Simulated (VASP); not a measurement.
## How U changes linear Cu chain, spacing 2.521 A

Wanted: how far the results for linear Cu chain, spacing 2.521 A hang on the Hubbard correction.

Main program and level: VASP 6.6.1; LDA, spin-polarised from a ferromagnetic start; plane waves and PAW (Cu), in the first sound run; inputs show where later runs differ.

Report form: the programs' logs are mostly left out.

## 1. The starting structure

The cell holds 2 atoms: 2 Cu. Cell: a = 12.000 Å, b = 12.000 Å, c = 5.042 Å, α = 90.0°, β = 90.0°, γ = 90.0°. It derives from Cu (linear Cu chain, spacing 2.521 A), repeated 1×1×2. model lattice. Vacuum lies along a and b. The structure's axis is c.

Structure file:

```cif
data_structure
_symmetry_space_group_name_H-M 'P 1'
_symmetry_Int_Tables_number 1
_cell_length_a 12.0000
_cell_length_b 12.0000
_cell_length_c 5.0420
_cell_angle_alpha 90.000
_cell_angle_beta 90.000
_cell_angle_gamma 90.000
_cell_volume 726.05
loop_
_atom_site_label
_atom_site_type_symbol
_atom_site_fract_x
_atom_site_fract_y
_atom_site_fract_z
_atom_site_occupancy
Cu1 Cu 0.50000 0.50000 0.00000 1
Cu2 Cu 0.50000 0.50000 0.50000 1
```

## 2. Series over U, start order fm, U 0

U penalises partly filled orbitals; repeating the run over U shows how far moments and gap depend on it.

Input file INCAR:

```
SYSTEM = Cu
PREC = Normal
ENCUT = 360
EDIFF = 1E-06
NELM = 150
ISMEAR = 1
SIGMA = 0.1
LREAL = .FALSE.
ALGO = Normal
GGA = CA
NBANDS = 20
ISPIN = 2
MAGMOM = 0.6 0.6
LASPH = .TRUE.
LMAXMIX = 4
LORBIT = 11
LWAVE = .FALSE.
LCHARG = .FALSE.
NCORE = 2
AMIX = 0.2
BMIX = 1E-04
AMIX_MAG = 0.8
BMIX_MAG = 1E-04
NEDOS = 1200
```

Input file POSCAR:

```
Cu
1.0
   12.0000000000      0.0000000000      0.0000000000
    0.0000000000     12.0000000000      0.0000000000
    0.0000000000      0.0000000000      5.0420000000
Cu
2
Direct
    0.5000000000      0.5000000000      0.0000000000
    0.5000000000      0.5000000000      0.5000000000
```

Input file KPOINTS:

```
Automatic mesh
0
Gamma
1 1 8
0 0 0
```

The projector-augmented-wave data sets are Cu (LDA family, release 64).

Started as:

```
$ mpirun -np 2 vasp_std
```

It took 38 s on 2 MPI ranks of AMD EPYC 7R13 (Zen 3), shared host; peak memory 0.35 GiB.

This step gave:

```
electronic cycles                                 : 37
electrons                                         : 22
free energy (TOTEN)                               : -3.816 eV
energy at zero smearing                           : -3.816 eV
Fermi energy                                      : -5.172 eV
moment of the cell, from the last line of the log : -0.2219 μB
metallic                                          : yes
```

Spin moment in the PAW sphere by atom:

| atom | spin moment in the PAW sphere (μB) |
| --- | --- |
| Cu1 | -0.0890 |
| Cu2 | -0.0890 |

Energy at zero smearing: -3.81562 eV.

## 3. Series over U, start order AFM, U 0

This step: LDA, spin-polarised from an antiferromagnetic start; plane waves and PAW (Cu) (VASP 6.6.1).

Changes to INCAR since step 2:

```diff
@@ -12,3 +12,3 @@
 ISPIN = 2
-MAGMOM = 0.6 0.6
+MAGMOM = 0.6 -0.6
 LASPH = .TRUE.
```

POSCAR is that of step 2.

KPOINTS is that of step 2.

Started as:

```
$ mpirun -np 2 vasp_std
```

Wall time 19 s (2 MPI ranks); peak memory 0.33 GiB; 37 s of CPU time.

This step gave:

```yaml
electronic_cycles: 17
free_energy_toten: -3.815 eV
energy_at_zero_smearing: -3.814 eV
fermi_energy: -5.166 eV
dos_at_the_fermi_level: 9.757 states/eV/cell
```

The spin moment in the PAW sphere vanishes on all atoms.

The density of states has structure finer than the step of the table below, so its rows give means over 0.5 eV, whole bins alone (the curve runs from -3.49 to 7.95 eV). Peaks (eV: height): total -0.48: 42.1, -0.08: 17.0, 6.70: 16.3, 6.94: 15.8; Cu s -2.41: 1.16, 0.00: 1.17, 0.64: 1.29, 1.64: 1.05; Cu p 3.41: 1.21, 3.77: 1.96, 4.33: 1.08, 6.94: 1.23; Cu d -1.04: 13.6, -0.48: 37.8, -0.08: 14.9.

Means over bins of 0.040 eV. The density of states by energy, zero at the Fermi level; means over each step; values in states/eV/cell:

| energy (eV) | total | Cu s | Cu p | Cu d |
| --- | --- | --- | --- | --- |
| -3.0 | 0.00124 | 0 | 0 | 0 |
| -2.5 | 1.58 | 0.409 | 0.00541 | 0.626 |
| -2.0 | 1.15 | 0.248 | 0.0208 | 0.466 |
| -1.5 | 1.19 | 0.188 | 0.0422 | 0.560 |
| -1.0 | 8.09 | 0.0881 | 0.0646 | 7.19 |
| -0.5 | 25.8 | 0.600 | 0.0631 | 22.7 |
| 0.0 | 7.54 | 0.365 | 0.0444 | 6.32 |
| 0.5 | 1.10 | 0.339 | 0.102 | 0.0129 |
| 1.0 | 0.0403 | 0.00284 | 8.6e-4 | 1.1e-4 |
| 1.5 | 1.07 | 0.263 | 0.173 | 0.00761 |
| 2.0 | 0.0689 | 0.00898 | 0.00591 | 2.5e-4 |
| 2.5 | 0.0397 | 0.00124 | 0.00205 | 1.5e-4 |
| 3.0 | 1.30 | 0.165 | 0.295 | 0.0196 |
| 3.5 | 4.02 | 0 | 0.615 | 0.0341 |
| 4.0 | 2.05 | 0 | 0.340 | 0.0398 |
| 4.5 | 2.03 | 0 | 0.261 | 0.0699 |
| 5.0 | 2.27 | 0.00146 | 0.283 | 0.0884 |
| 5.5 | 2.89 | 0.255 | 0.00612 | 0.0701 |
| 6.0 | 4.63 | 0.0212 | 0.287 | 0.0973 |
| 6.5 | 6.25 | 0.285 | 0.213 | 0.116 |
| 7.0 | 6.56 | 0.00710 | 0.340 | 0.0931 |
| 7.5 | 3.27 | 3.0e-4 | 0.0408 | 0.0143 |

Energy at zero smearing: -3.81428 eV.

## 4. Series over U, start order fm, U 3

This step: LDA, DFT+U (Cu d 3 eV), spin-polarised from a ferromagnetic start; plane waves and PAW (Cu) (VASP 6.6.1).

Changes to INCAR since step 3:

```diff
@@ -12,3 +12,9 @@
 ISPIN = 2
-MAGMOM = 0.6 -0.6
+MAGMOM = 0.6 0.6
+LDAU = .TRUE.
+LDAUTYPE = 2
+LDAUL = 2
+LDAUU = 3
+LDAUJ = 0
+LDAUPRINT = 1
 LASPH = .TRUE.
```

POSCAR is that of step 3.

KPOINTS is that of step 3.

Started as:

```
$ mpirun -np 2 vasp_std
```

It took 17 s on 2 MPI ranks; peak memory 0.34 GiB; 33 s of CPU time.

A U on the itinerant d states of such a compound is hard to justify; it moves the bands at the Fermi level.

The density of states has structure finer than the step of the table below, so its rows give means over 0.5 eV, whole bins alone (the curve runs from -3.76 to 7.96 eV). Peaks (eV: height): total -1.08: 41.6, -0.71: 19.1, 6.58: 21.0, 6.87: 15.6; Cu s -0.84: 1.29, -0.43: 1.15, 0.01: 1.30, 0.74: 1.29; Cu p 3.38: 1.16, 3.75: 1.08, 4.27: 1.04, 5.00: 1.03; Cu d -1.69: 12.2, -1.08: 39.7, -0.71: 15.7.

Means over bins of 0.040 eV. The density of states by energy, zero at the Fermi level; means over each step; values in states/eV/cell:

```
energy (eV)    total     Cu s     Cu p     Cu d
       -3.5        0        0        0        0
       -3.0    0.389   0.0683   3.8e-4    0.213
       -2.5     2.25    0.360   0.0205     1.37
       -2.0     2.04   0.0950   0.0311     1.63
       -1.5     10.4   0.0270   0.0461     9.58
       -1.0     23.8    0.417   0.0462     21.6
       -0.5     5.10    0.540   0.0235     3.54
        0.0     1.15    0.351   0.0505   0.0761
        0.5    0.679    0.202   0.0639  0.00248
        1.0    0.460    0.134   0.0424  0.00165
        1.5    0.457    0.108   0.0691  0.00202
        2.0    0.677    0.164    0.105  0.00308
        2.5  0.00365        0        0        0
        3.0     1.35    0.171    0.292   0.0150
        3.5     4.12   1.7e-4    0.545   0.0336
        4.0     2.13        0    0.405   0.0360
        4.5     1.62        0    0.198   0.0447
        5.0     3.17   0.0215    0.271   0.0776
        5.5     2.20    0.248  0.00356   0.0592
        6.0     4.93   0.0207    0.273   0.0879
        6.5     7.84    0.294    0.233    0.115
        7.0     4.93  0.00476    0.189   0.0513
        7.5     3.11        0   0.0442   0.0103
```

The total moment is the log's last value; OUTCAR's line is one cycle older.

Energy at zero smearing: -2.13663 eV.

## 5. Series over U, start order AFM, U 3

This step: LDA, DFT+U (Cu d 3 eV), spin-polarised from an antiferromagnetic start; plane waves and PAW (Cu) (VASP 6.6.1).

Changes to INCAR since step 4:

```diff
@@ -12,3 +12,3 @@
 ISPIN = 2
-MAGMOM = 0.6 0.6
+MAGMOM = 0.6 -0.6
 LDAU = .TRUE.
```

POSCAR is that of step 4.

KPOINTS is that of step 4.

Started as:

```
$ mpirun -np 2 vasp_std
```

Run time: 14 s. Hardware: 2 MPI ranks; peak memory 0.33 GiB; 27 s of CPU time.

The density of states has structure finer than the step of the table below, so its rows give means over 0.5 eV, whole bins alone (the curve runs from -3.76 to 7.96 eV). Peaks (eV: height): total -1.08: 41.6, -0.71: 19.1, 6.58: 21.0, 6.87: 15.6; Cu s -0.84: 1.29, -0.43: 1.15, 0.01: 1.31, 0.74: 1.29; Cu p 3.38: 1.16, 3.75: 1.08, 4.27: 1.04, 5.00: 1.03; Cu d -1.69: 12.2, -1.08: 39.7, -0.71: 15.7.

Means over bins of 0.040 eV. The density of states by energy, zero at the Fermi level; means over each step; values in states/eV/cell:

```csv
energy (eV),total,Cu s,Cu p,Cu d
-3.5,0,0,0,0
-3.0,0.383,0.0673,3.7e-4,0.211
-2.5,2.26,0.362,0.0206,1.38
-2.0,2.03,0.0951,0.0312,1.62
-1.5,10.4,0.0270,0.0461,9.57
-1.0,23.8,0.415,0.0462,21.6
-0.5,5.14,0.543,0.0236,3.57
0.0,1.15,0.351,0.0505,0.0760
0.5,0.668,0.199,0.0628,0.00247
1.0,0.469,0.137,0.0434,0.00170
1.5,0.449,0.106,0.0676,0.00200
2.0,0.689,0.166,0.106,0.00313
2.5,0.00354,0,0,0
3.0,1.34,0.172,0.293,0.0150
3.5,4.11,1.8e-4,0.544,0.0332
4.0,2.13,0,0.406,0.0361
4.5,1.63,0,0.200,0.0452
5.0,3.17,0.0215,0.272,0.0775
5.5,2.20,0.248,0.00348,0.0594
6.0,4.94,0.0208,0.273,0.0880
6.5,7.83,0.293,0.233,0.115
7.0,4.91,0.00483,0.190,0.0523
7.5,3.13,0,0.0248,0.0174
```

Energy at zero smearing: -2.13663 eV.

## 6. Series over U, start order fm, U 4

This step: LDA, DFT+U (Cu d 4 eV), spin-polarised from a ferromagnetic start; plane waves and PAW (Cu) (VASP 6.6.1).

Changes to INCAR since step 5:

```diff
@@ -12,8 +12,8 @@
 ISPIN = 2
-MAGMOM = 0.6 -0.6
+MAGMOM = 0.6 0.6
 LDAU = .TRUE.
-LDAUTYPE = 2
+LDAUTYPE = 1
 LDAUL = 2
-LDAUU = 3
-LDAUJ = 0
+LDAUU = 4
+LDAUJ = 0.9
 LDAUPRINT = 1
```

POSCAR is that of step 5.

KPOINTS is that of step 5.

Started as:

```
$ mpirun -np 2 vasp_std
```

Elapsed: 17 s, on 2 MPI ranks; peak memory 0.34 GiB; 33 s of CPU time.

The density of states has structure finer than the step of the table below, so its rows give means over 0.5 eV, whole bins alone (the curve runs from -3.79 to 7.96 eV). Peaks (eV: height): total -1.76: 13.0, -1.15: 40.6, 6.58: 20.9, 6.86: 15.3; Cu s -0.86: 1.32, -0.46: 1.21, -0.01: 1.35, 0.72: 1.25; Cu p 3.41: 1.14, 3.73: 1.03, 4.99: 1.02, 5.89: 0.999; Cu d -1.76: 12.0, -1.10: 38.6.

Means over bins of 0.041 eV. The density of states by energy, zero at the Fermi level; means over each step; values in states/eV/cell:

```
energy (eV)    total     Cu s     Cu p     Cu d
       -3.5        0        0        0        0
       -3.0    0.620    0.106   9.3e-4    0.357
       -2.5     2.01    0.304   0.0196     1.25
       -2.0     2.85   0.0895   0.0302     2.40
       -1.5     9.68   0.0242   0.0459     8.93
       -1.0     24.7    0.462   0.0459     22.4
       -0.5     3.83    0.515   0.0227     2.33
        0.0     1.13    0.349   0.0508   0.0703
        0.5    0.649    0.192   0.0609  0.00221
        1.0    0.490    0.143   0.0453  0.00164
        1.5    0.429    0.100   0.0639  0.00181
        2.0    0.705    0.171    0.109  0.00309
        2.5  0.00295        0        0        0
        3.0     1.36    0.170    0.292   0.0145
        3.5     4.12   1.6e-4    0.543   0.0330
        4.0     2.12        0    0.401   0.0358
        4.5     1.60        0    0.195   0.0437
        5.0     3.16   0.0218    0.270   0.0763
        5.5     2.13    0.245  0.00319   0.0577
        6.0     4.92   0.0203    0.269   0.0868
        6.5     7.81    0.290    0.231    0.114
        7.0     4.86  0.00468    0.186   0.0506
        7.5     3.08        0   0.0400   0.0114
```

The total moment is the log's last value; OUTCAR's line is one cycle older.

Energy at zero smearing: -2.08299 eV.

## 7. Series over U, start order AFM, U 4

This step: LDA, DFT+U (Cu d 4 eV), spin-polarised from an antiferromagnetic start; plane waves and PAW (Cu) (VASP 6.6.1).

Changes to INCAR since step 6:

```diff
@@ -12,3 +12,3 @@
 ISPIN = 2
-MAGMOM = 0.6 0.6
+MAGMOM = 0.6 -0.6
 LDAU = .TRUE.
```

POSCAR is that of step 6.

KPOINTS is that of step 6.

Started as:

```
$ mpirun -np 2 vasp_std
```

Wall time 15 s (2 MPI ranks); peak memory 0.33 GiB.

Energy at zero smearing: -2.08299 eV.

## 8. Series over U, start order fm, U 5

This step: LDA, DFT+U (Cu d 5 eV), spin-polarised from a ferromagnetic start; plane waves and PAW (Cu) (VASP 6.6.1).

Changes to INCAR since step 7:

```diff
@@ -12,8 +12,8 @@
 ISPIN = 2
-MAGMOM = 0.6 -0.6
+MAGMOM = 0.6 0.6
 LDAU = .TRUE.
-LDAUTYPE = 1
+LDAUTYPE = 2
 LDAUL = 2
-LDAUU = 4
-LDAUJ = 0.9
+LDAUU = 5
+LDAUJ = 0
 LDAUPRINT = 1
```

POSCAR is that of step 7.

KPOINTS is that of step 7.

Started as:

```
$ mpirun -np 2 vasp_std
```

The job ended after 18 s (2 MPI ranks; peak memory 0.33 GiB).

Energy at zero smearing: -1.15082 eV.

## 9. Series over U, start order AFM, U 5

This step: LDA, DFT+U (Cu d 5 eV), spin-polarised from an antiferromagnetic start; plane waves and PAW (Cu) (VASP 6.6.1).

Changes to INCAR since step 8:

```diff
@@ -12,3 +12,3 @@
 ISPIN = 2
-MAGMOM = 0.6 0.6
+MAGMOM = 0.6 -0.6
 LDAU = .TRUE.
```

POSCAR is that of step 8.

KPOINTS is that of step 8.

Started as:

```
$ mpirun -np 2 vasp_std
```

Wall time 15 s (2 MPI ranks); peak memory 0.33 GiB; 29 s of CPU time.

Energy at zero smearing: -1.15082 eV.

## 10. Series over U, start order fm, U 8

This step: LDA, DFT+U (Cu d 8 eV), spin-polarised from a ferromagnetic start; plane waves and PAW (Cu) (VASP 6.6.1).

Changes to INCAR since step 9:

```diff
@@ -12,3 +12,3 @@
 ISPIN = 2
-MAGMOM = 0.6 -0.6
+MAGMOM = 0.6 0.6
 LDAU = .TRUE.
@@ -16,3 +16,3 @@
 LDAUL = 2
-LDAUU = 5
+LDAUU = 8
 LDAUJ = 0
```

POSCAR is that of step 9.

KPOINTS is that of step 9.

Started as:

```
$ mpirun -np 2 vasp_std
```

It took 18 s on 2 MPI ranks; peak memory 0.33 GiB.

Energy at zero smearing: 0.14678 eV.

## 11. Series over U, start order AFM, U 8

This step: LDA, DFT+U (Cu d 8 eV), spin-polarised from an antiferromagnetic start; plane waves and PAW (Cu) (VASP 6.6.1).

Changes to INCAR since step 10:

```diff
@@ -12,3 +12,3 @@
 ISPIN = 2
-MAGMOM = 0.6 0.6
+MAGMOM = 0.6 -0.6
 LDAU = .TRUE.
```

POSCAR is that of step 10.

KPOINTS is that of step 10.

Started as:

```
$ mpirun -np 2 vasp_std
```

Run time: 14 s. Hardware: 2 MPI ranks; peak memory 0.33 GiB; 28 s of CPU time.

Energy at zero smearing: 0.14678 eV.

## 12. Summary

This step: DFT+U series, LDA; plane waves and PAW (VASP 6.6.1).

This step runs nothing: it gathers the runs above.

Energies at different U are not comparable. U series, by row:

```
U (eV)  J (eV)  LDAUTYPE  start  energy (eV/atom)  mean moment (μB)  gap on the mesh (eV)  pressure (GPa)
     0       0         -     fm            -1.908             0.089                     0          -0.403
     0       0         -    afm            -1.907                 0                     0         -0.4276
     3       0         2     fm            -1.068             0.001                     0         -0.4057
     3       0         2    afm            -1.068                 0                     0         -0.4043
     4     0.9         1     fm            -1.042             0.001                     0         -0.4054
     4     0.9         1    afm            -1.042                 0                     0         -0.4054
     5       0         2     fm           -0.5754                 0                     0         -0.4011
     5       0         2    afm           -0.5754                 0                     0         -0.3988
     8       0         2     fm           0.07339                 0                     0         -0.4027
     8       0         2    afm           0.07339                 0                     0         -0.3985
```

## 13. Outcome

```json
{
 "U = 0 eV, J = 0 eV, fm start": "mean size of the moments 0.09 μB",
 "U = 0 eV, J = 0 eV, afm start": "mean size of the moments 0.00 μB",
 "U = 3 eV, J = 0 eV, fm start": "mean size of the moments 0.00 μB",
 "U = 3 eV, J = 0 eV, afm start": "mean size of the moments 0.00 μB",
 "U = 4 eV, J = 0.9 eV, fm start": "mean size of the moments 0.00 μB",
 "U = 4 eV, J = 0.9 eV, afm start": "mean size of the moments 0.00 μB",
 "U = 5 eV, J = 0 eV, fm start": "mean size of the moments 0.00 μB",
 "U = 5 eV, J = 0 eV, afm start": "mean size of the moments 0.00 μB",
 "U = 8 eV, J = 0 eV, fm start": "mean size of the moments 0.00 μB",
 "U = 8 eV, J = 0 eV, afm start": "mean size of the moments 0.00 μB"
}
```

**Reading.** For the ferromagnetic start without J, from U = 0 to 8 eV the mean moment goes from 0.09 to 0.00 μB, the cell stays metallic. A jump between neighbouring rows can also mean that the runs ended in different spin or orbital states. U acts inside the PAW spheres, so the same number means something else in a code with other projectors.

[Lines on the potential files, build, host, timing and source positions are cut from VASP's logs without a mark.]

[Logs are printed without paths, hosts, clocks, repeated set-up lines and the standing remarks that a program may print on its own settings, such as how far it seeks lower states.]

[Hosts, paths, dates, database ids (printed as entryN), source tags and the programs' standing remarks are cut or masked in the printed files.]

[Runs that stopped without an error message from VASP are left out.]

[In band tables of VASP the shares of atoms and orbitals are scaled to a sum of 1 inside the atoms' spheres.]
